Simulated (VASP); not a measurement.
## A VASP 6.6.1 single-point calculation on ScBi

INCAR

```
NELM = 94
IBRION = -1
LWAVE = .FALSE.
GGA = CA
ISIF = 2
LREAL = .FALSE.
SIGMA = 0.02
PREC = Accurate
NBANDS = 20
ISMEAR = -1
EDIFF = 1E-7
NSW = 0
ENCUT = 520
LASPH = .TRUE.
LCHARG = .FALSE.
```

KPOINTS

```
KPOINTS created by Atomic Simulation Environment
0
Monkhorst-Pack
8 8 8
0 0 0
```

POSCAR

```
Sc Bi
 1.0000000000000000
    -0.0000000000000000    3.0069059378768852    3.0069059378768852
     3.0069059378768852   -0.0000000000000000    3.0069059378768852
     3.0069059378768852    3.0069059378768852   -0.0000000000000000
 Sc  Bi
   1   1
Cartesian
 -0.0000000000000000 -0.0000000000000000 -0.0000000000000000
  3.0069059378768848  3.0069059378768848  3.0069059378768848
```

The recommended LDA PAW datasets give the neutral cell 26 valence electrons.

Command

```
mpirun -np 1 vasp_std
```

OSZICAR

```
N       E                     dE             d eps       ncg     rms          rms(c)
DAV:   1     0.264236823324E+03    0.26424E+03   -0.13067E+04  2456   0.151E+03
DAV:   2     0.475334575152E+01   -0.25948E+03   -0.25553E+03  2424   0.459E+02
DAV:   3    -0.136259354511E+02   -0.18379E+02   -0.18107E+02  3108   0.138E+02
DAV:   4    -0.143767388712E+02   -0.75080E+00   -0.74959E+00  3412   0.275E+01
DAV:   5    -0.144047250910E+02   -0.27986E-01   -0.27985E-01  3360   0.538E+00    0.678E+00
DAV:   6    -0.128345707997E+02    0.15702E+01   -0.32329E+00  3292   0.210E+01    0.153E+00
DAV:   7    -0.128066826541E+02    0.27888E-01   -0.15481E-01  3180   0.415E+00    0.941E-01
DAV:   8    -0.127958227996E+02    0.10860E-01   -0.36091E-02  3216   0.220E+00    0.231E-01
DAV:   9    -0.127955916376E+02    0.23116E-03   -0.33373E-03  3236   0.751E-01    0.844E-02
DAV:  10    -0.127955480911E+02    0.43546E-04   -0.39880E-04  3292   0.259E-01    0.290E-02
DAV:  11    -0.127955616951E+02   -0.13604E-04   -0.12335E-04  3292   0.160E-01    0.255E-02
DAV:  12    -0.127955466018E+02    0.15093E-04   -0.24617E-05  3288   0.646E-02    0.765E-03
DAV:  13    -0.127955457904E+02    0.81142E-06   -0.35820E-06  3664   0.200E-02    0.247E-03
DAV:  14    -0.127955457020E+02    0.88363E-07   -0.30351E-07  2932   0.722E-03
   1 F= -.12795546E+02 E0= -.12795238E+02  d E =-.614684E-03
```

From OUTCAR

```
k-points           NKPTS =     60   k-points in BZ     NKDIM =     60   number of bands    NBANDS=     20

   NELECT =      26.0000    total number of electrons

   dimension x,y,z NGX =    32 NGY =   32 NGZ =   32
   dimension x,y,z NGXF=    64 NGYF=   64 NGZF=   64

  energy-cutoff  :      520.00
  volume of cell :       54.37
      direct lattice vectors                 reciprocal lattice vectors
     0.000000000  3.006905938  3.006905938    -0.166283885  0.166283885  0.166283885
     3.006905938  0.000000000  3.006905938     0.166283885 -0.166283885  0.166283885
     3.006905938  3.006905938  0.000000000     0.166283885  0.166283885 -0.166283885

 k-points in reciprocal lattice and weights: KPOINTS created by Atomic Simulation Env
   0.06250000  0.06250000  0.06250000       0.004
   0.18750000  0.06250000  0.06250000       0.012
   0.31250000  0.06250000  0.06250000       0.012
   0.43750000  0.06250000  0.06250000       0.012
  -0.43750000  0.06250000  0.06250000       0.012
  -0.31250000  0.06250000  0.06250000       0.012
  -0.18750000  0.06250000  0.06250000       0.012
  -0.06250000  0.06250000  0.06250000       0.012
   ...

 E-fermi :   5.9159

 k-point     1 :       0.0625    0.0625    0.0625
  band No.  band energies     occupation
      1     -43.6537      2.00000
      2     -22.6161      2.00000
      3     -22.6153      2.00000
      4     -22.6153      2.00000
      5     -16.2153      2.00000
      6     -16.2153      2.00000
      7     -16.1598      2.00000
      8     -16.1595      2.00000
      9     -16.1595      2.00000
     10      -5.7189      2.00000
     11       6.1514      0.00002
     12       6.3748      0.00000
     13       6.3748      0.00000
     14       6.6974      0.00000
     15       6.6974      0.00000
     16       7.0785      0.00000
     17       7.6632      0.00000
     18       7.6632      0.00000
     19       9.6470      0.00000
     20      12.8490      0.00000

 k-point     2 :       0.1875    0.0625    0.0625
  band No.  band energies     occupation
      1     -43.6534      2.00000
      2     -22.6228      2.00000
      3     -22.6180      2.00000
      4     -22.6171      2.00000
      5     -16.2120      2.00000
      6     -16.2084      2.00000
      7     -16.1588      2.00000
      8     -16.1571      2.00000
      9     -16.1550      2.00000
     10      -5.5307      2.00000
     11       4.7946      2.00000
     12       5.5961      2.00000
     13       5.6367      2.00000
     14       6.6832      0.00000
     15       6.9118      0.00000
     16       7.2506      0.00000
     17       8.0332      0.00000
     18       8.8848      0.00000
     19      10.9280      0.00000
     20      12.8715      0.00000

 k-point     3 :       0.3125    0.0625    0.0625
  band No.  band energies     occupation
      1     -43.6526      2.00000
      2     -22.6350      2.00000
      3     -22.6227      2.00000
      4     -22.6217      2.00000
      5     -16.2033      2.00000
      6     -16.1981      2.00000
      7     -16.1554      2.00000
      8     -16.1511      2.00000
      9     -16.1487      2.00000
     10      -5.1173      2.00000
     11       3.0629      2.00000
     12       4.8443      2.00000
     13       4.8617      2.00000
     14       6.9601      0.00000
     15       7.1041      0.00000
     16       7.3012      0.00000
     17       9.0804      0.00000
     18      10.1112      0.00000
     19      10.8326      0.00000
     20      13.2745      0.00000

 ...

  Total       -1.4138761     -1.4138761     -1.4138761     -0.0000000      0.0000000     -0.0000000
  in kB      -41.6612605    -41.6612605    -41.6612605     -0.0000000      0.0000000     -0.0000000
  external PRESSURE =     -41.6612605 kB  Pullay stress =       0.0000000 kB

 POSITION                                       TOTAL-FORCE (eV/Angst)
 -----------------------------------------------------------------------------------
      0.00000      0.00000      0.00000        -0.000000     -0.000000     -0.000000
      3.00691      3.00691      3.00691         0.000000      0.000000      0.000000
 -----------------------------------------------------------------------------------
    total drift:                                0.000000     -0.000000      0.000000

  FREE ENERGIE OF THE ION-ELECTRON SYSTEM (eV)
  ---------------------------------------------------
  free  energy   TOTEN  =       -12.7955457020 eV

  energy  without entropy=      -12.7949310179  energy(sigma->0) =      -12.79523836
```

It converged. Results: gap between bands v and c on the k mesh -0.63 eV (bands overlap: a metal); least direct gap on the k mesh 0.32 eV; pressure -4.2 GPa. Band v is the last that the valence electrons fill when counted band by band, and c is the next.

The shifted mesh misses Γ, so a band edge there is missed.

On sound settings LDA gives a gap of -1.07 eV on its mesh and a pressure of -4.1 GPa for the intended cell.

The run took about 54 s on one core of a shared host (Intel Xeon Platinum 8488C) and held 0.19 GiB at most.
